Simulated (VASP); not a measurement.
# RbNaF2 (R-3m) in VASP: G0W0 quasiparticle levels with PBE

Aim: the G0W0 quasiparticle levels of RbNaF2 with PBE.

All numbers are computed with VASP 6.6.1; they aren't measurements. Logs are shortened: lines on timing, memory, paths and dates and some standing lists are left out, and cuts for length are marked.

## 1. The cell of the first run

The structure is trigonal, space group R-3m (No. 166). Conventional cell: a = 3.574 Å, b = 3.574 Å, c = 18.205 Å, α = 90.00°, β = 90.00°, γ = 120.00°. Na (site symmetry -3m) has 6 F at 2.40 Å within 3.2 Å. Rb (site symmetry -3m) has 6 F at 2.74 Å and 6 Rb at 3.57 Å and 6 Na at 3.67 Å within 3.7 Å. Within 3.3 Å of F (site symmetry 3m) lie 3 Na at 2.40 Å and 3 Rb at 2.74 Å and 3 F at 3.22 Å.

## 2. G0W0 quasiparticle levels, PBE

The input, POSCAR:

```
RbNaF2
1.0
    1.7868266311      1.0316248365      6.0682659587
   -1.7868266311      1.0316248365      6.0682659587
    0.0000000000     -2.0632496730      6.0682659587
Na Rb F
1 1 2
Direct
    1.0000000000      0.0000000000      0.0000000000
    0.5000000000      0.5000000000      0.5000000000
    0.2654701795      0.2654701795      0.2654701795
    0.7345298205      0.7345298205      0.7345298205
```

The input, INCAR.step1:

```
  PREC = Accurate
  ENCUT = 500
  EDIFF = 1E-8
  ISMEAR = 0
  SIGMA = 0.01
  LREAL = F
  LASPH = T
  NELM = 80
  ALGO = Normal
  LWAVE = T
  LCHARG = F
  GGA = PE
```

The input, INCAR.step2:

```
  PREC = Accurate
  ENCUT = 500
  EDIFF = 1E-8
  ISMEAR = 0
  SIGMA = 0.01
  LREAL = F
  LASPH = T
  NELM = 1
  ALGO = Exact
  LWAVE = T
  LCHARG = F
  GGA = PE
  NBANDS = 268
  LOPTICS = T
  ISTART = 1
```

The input, INCAR.step3:

```
  PREC = Accurate
  ENCUT = 500
  EDIFF = 1E-8
  ISMEAR = 0
  SIGMA = 0.01
  LREAL = F
  LASPH = T
  ALGO = EVGW0
  LWAVE = F
  LCHARG = F
  GGA = PE
  NELMGW = 1
  NBANDS = 268
  ENCUTGW = 140.0
  NOMEGA = 96
  PRECFOCK = Fast
  ISTART = 1
  NBANDSGW = 24
  OMEGAMAX = 20
```

The input, KPOINTS:

```
regular mesh
0
Gamma
  4 4 4
```

Potentials or basis: VASP PAW PBE potentials, release 64 (Na_sv_GW, Rb_sv_GW, F_GW).

Started as:

```sh
$ cat potpaw_PBE.64/Na_sv_GW/POTCAR potpaw_PBE.64/Rb_sv_GW/POTCAR potpaw_PBE.64/F_GW/POTCAR > POTCAR
$ cp INCAR.step1 INCAR
$ mpirun -np 1 vasp_std > vasp.out
$ cp INCAR.step2 INCAR
$ mpirun -np 1 vasp_std > vasp.out
$ cp INCAR.step3 INCAR
$ mpirun -np 1 vasp_std > vasp.out
```

OUTCAR:

```text
PREC = Accurate
   ENCUT = 500
   EDIFF = 1E-8
   ISMEAR = 0
   LREAL = F
   LASPH = T
   GGA = PE
   NELMGW = 1
   ENCUTGW = 140.0
   PRECFOCK = Fast
   ISTART = 1

 ion  position               nearest neighbor table
   1  0.000  0.000  0.000-
   2  0.500  0.500  0.500-
   3  0.265  0.265  0.265-
   4  0.735  0.735  0.735-

  LATTYP: Found a trigonal (rhomboedric) cell.
 ALAT       =     6.4094345272
 COS(alpha) =     0.8445626449

  Lattice vectors:

 A1 = (   1.7868266311,   1.0316248365,   6.0682659587)
 A2 = (  -1.7868266311,   1.0316248365,   6.0682659587)
 A3 = (   0.0000000000,  -2.0632496730,   6.0682659587)

Analysis of symmetry for initial positions (statically):
=====================================================================
 Subroutine PRICEL returns:
 Original cell was already a primitive cell.

 Routine SETGRP: Setting up the symmetry group for a
 trigonal (rhombohedral) supercell.

 Subroutine GETGRP returns: Found 12 space group operations
 (whereof 12 operations were pure point group operations)
 out of a pool of 12 trial point group operations.

The static configuration has the point symmetry D_3d.

Analysis of symmetry for dynamics (positions and initial velocities):
=====================================================================
 Subroutine PRICEL returns:
 Original cell was already a primitive cell.

 Routine SETGRP: Setting up the symmetry group for a
 trigonal (rhombohedral) supercell.

 Subroutine GETGRP returns: Found 12 space group operations
 (whereof 12 operations were pure point group operations)
 out of a pool of 12 trial point group operations.

The dynamic configuration has the point symmetry D_3d.

 Subroutine INISYM returns: Found 12 space group operations
 (whereof 12 operations are pure point group operations),
 and found     1 'primitive' translations

----------------------------------------------------------------------------------------

                                     Primitive cell

  volume of cell :      67.1151

  direct lattice vectors                    reciprocal lattice vectors
     1.786826631  1.031624837  6.068265959     0.279825693  0.161557439  0.054930574
    -1.786826631  1.031624837  6.068265959    -0.279825693  0.161557439  0.054930574
     0.000000000 -2.063249673  6.068265959     0.000000000 -0.323114878  0.054930574

  length of vectors
     6.409434527  6.409434527  6.409434527     0.327750808  0.327750808  0.327750808
[... 46 lines left out ...]
  0.500000  0.250000 -0.000000     12.000000
 -0.250000  0.250000  0.000000      6.000000
  0.500000  0.500000  0.000000      3.000000
  0.250000  0.250000  0.250000      2.000000
  0.500000  0.250000  0.250000      6.000000
 -0.250000  0.250000  0.250000      6.000000
  0.500000  0.500000  0.250000      6.000000
 -0.250000  0.500000  0.250000      6.000000
  0.500000  0.500000  0.500000      1.000000
   k-points           NKPTS =     13   k-points in BZ     NKDIM =     64   number of bands    NBANDS=    268
   number of dos      NEDOS =    301   number of ions     NIONS =      4
   total plane-waves  NPLWV = 110592
   dimension x,y,z NGX =    48 NGY =   48 NGZ =   48
   dimension x,y,z NGXF=    96 NGYF=   96 NGZF=   96
   ions per type =               1   1   2
   NGX,Y,Z   is equivalent  to a cutoff of  12.45, 12.45, 12.45 a.u.
   NGXF,Y,Z  is equivalent  to a cutoff of  24.90, 24.90, 24.90 a.u.
 SYSTEM =  unknown system
   PREC   = accura    normal or accurate (medium, high low for compatibility)
   ISTART =      1    job   : 0-new  1-cont  2-samecut
   ICHARG =      0    charge: 1-file 2-atom 10-const
   ISPIN  =      1    spin polarized calculation?
   LNONCOLLINEAR =      F non collinear calculations
   LSORBIT =      F    spin-orbit coupling
   LASPH  =      T    aspherical Exc in radial PAW
   ENCUT  =  500.0 eV  36.75 Ry    6.06 a.u.  11.69 11.69 11.69*2*pi/ulx,y,z
   NELM   =     60;   NELMIN=  2; NELMDL=  0     # of ELM steps
   EDIFF  = 0.1E-07   stopping-criterion for ELM
   LREAL  =      F    real-space projection
   EDIFFG = 0.1E-06   stopping-criterion for IOM
   NSW    =      0    number of steps for IOM
   IBRION =     -1    ionic relax: 0-MD 1-quasi-New 2-CG
   NFREE  =      0    steps in history (QN), initial steepest desc. (CG)
   ISIF   =      0    stress and relaxation
   ISYM   =      3    0-nonsym 1-usesym 2-fastsym
   POTIM  = 0.5000    time-step for ionic-motion
   TEBEG  =    0.0;   TEEND  =   0.0 temperature during run
   PSTRESS=    0.0 pullay stress
   NELECT =      32.0000    total number of electrons
   NUPDOWN=      -1.0000    fix difference up-down
   EMIN   =  10.00;   EMAX   =-10.00  energy-range for DOS
   EFERMI =   0.00;   METHOD = LEGACY
   ISMEAR =     0;   SIGMA  =   0.01  broadening in eV -4-tet -1-fermi 0-gaus
   EFERMI_NEDOS =   21; number of points for ismear=-14 and -15
   IALGO  =     38    algorithm
   IMIX   =      4    mixing-type and parameters
     AMIX     =   0.40;   BMIX     =  1.00
     AMIX_MAG =   1.60;   BMIX_MAG =  1.00
  volume/ion in A,a.u.               =      16.78       113.23
  Fermi-wavevector in a.u.,A,eV,Ry     =   1.278944  2.416853 22.255013  1.635697
  Thomas-Fermi vector in A             =   2.411458
   LORBIT       =      0    0 simple, 1 ext, 2 COOP (PROOUT), +10 PAW based schemes
   GGA     = PE    functional components
   LHFCALC =     T    Hartree Fock is set to
   PRECFOCK=fast      Normal, Fast or Accurate (Low or Medium for compatibility)
   ENCUT4O =  -1.0   cutoff for four orbital integrals eV
   NKREDX  =     1    reduce k-point grid by
   NKREDY  =     1    reduce k-point grid by
   NKREDZ  =     1    reduce k-point grid by
   AEXX    =    1.0000 exact exchange contribution
   HFSCREEN=    0.0000 screening length (either q_TF or 0.3 A-1)
   HFSCREENC=   0.0000 screening length for correlation (either q_TF or 0.3 A-1)
   ENCUTFOCK=  -1.0 apply spherical cutoff to Coloumb kernel
   IVDW    =     0    specifies the selected vdW correction
   LEPSILON=     F    determine dielectric tensor
   LRPA    =     F    only Hartree local field effects (RPA)
   LRPAFORCE           =     F    calculate RPA forces
   ENCUTGW             = 140.0    cutoff for response function in eV
   ENCUTGWSOFT         = 112.0    soft cutoff for Coulomb kernel in GW response function in eV
   ENCUTLF             =  -1.0    cutoff for local field effects
   NELMGW              =     1    number of iterations in solving QP/BSE equation
   NELMHF              =     1    number of iterations in the inner HF iteration
   NKREDLFX            =     1    NKREDLFY  =   1   NKREDLFZ  =   1
 non-spin polarized calculation
 Gauss-broadening in eV      SIGMA  =   0.01
  energy-cutoff  :      500.00
  volume of cell :       67.12
 maximum number of plane-waves:      1745
 NGX is ok and might be reduce to    48
  NGX = 28; NGY = 28; NGZ = 28
   NGX = 23   NGY = 23   NGZ = 23
 maximum number of plane-waves:       261
 NGX is ok and might be reduce to    28

 QP shifts <psi_nk| G(iteration)W_0 |psi_nk>: iteration 1
 for sc-GW calculations column KS-energies equals QP-energies in previous step
 and V_xc(KS)=  KS-energies - (<T + V_ion + V_H > + <T+V_H+V_ion>^1  + <V_x>^1)

 k-point   1 :       0.0000    0.0000    0.0000
  band No.  KS-energies  QP-energies   sigma(KS)   V_xc(KS)     V^pw_x(r,r')   Z            occupation Imag(sigma)

      1     -48.4354     -58.5256     -41.6140     -29.2723     -49.1330       0.8176       2.0000       0.2204
      2     -24.5204     -26.4133     -19.1089     -16.3939     -26.9858       0.6972       2.0000       0.9688
      3     -20.6527     -26.4125     -33.4975     -26.4891     -39.8180       0.8218       2.0000       0.2404
      4     -20.3380     -26.7334     -35.9516     -28.3521     -41.4169       0.8415       2.0000       0.0290
      5     -20.3380     -26.7334     -35.9516     -28.3521     -41.4169       0.8415       2.0000       0.0290
      6     -19.9729     -23.8645     -28.0095     -22.8482     -36.8327       0.7540       2.0000       0.7720
[... 352 lines left out ...]
     23      12.3071      14.4096      -8.7919     -11.2125      -5.3061       0.8686       0.0000      -0.0524
     24      13.0416      14.0295      -6.0415      -7.2033      -2.6082       0.8504       0.0000      -0.0678
```

OUTCAR.step1:

```text
PREC = Accurate
   ENCUT = 500
   EDIFF = 1E-8
   ISMEAR = 0
   LREAL = F
[... 514 lines left out ...]
      0.00000      0.00000      0.00000         0.000000     -0.000000      0.000000
      0.00000      0.00000      9.10240        -0.000000     -0.000000     -0.000000
      0.00000      0.00000      4.83283         0.000000      0.000000     -0.051097
      0.00000      0.00000     13.37197         0.000000      0.000000      0.051097
 -----------------------------------------------------------------------------------
    total drift:                                0.000000      0.000000     -0.000000

  FREE ENERGIE OF THE ION-ELECTRON SYSTEM (eV)
  ---------------------------------------------------
  free  energy   TOTEN  =       -20.6690263134 eV

  energy  without entropy=      -20.6690263134  energy(sigma->0) =      -20.66902631
```

Run time: 39 min. Hardware: 1 thread of Intel Xeon 6975P-C (Granite Rapids), shared host; peak memory 1.2 GiB.

Results:

| Quantity | Value |
| --- | --- |
| Quasiparticle gap | 9.28 eV |
| Least direct quasiparticle gap | 9.28 eV |
| Band gap of the starting levels on the mesh | 5.85 eV |
| Least direct gap of the starting levels on the mesh | 5.85 eV |

Caveat: the k points lie up to 0.51 Å⁻¹ apart; bands, screening cutoff and mesh are small and nothing is extrapolated, so the quasiparticle values aren't converged.
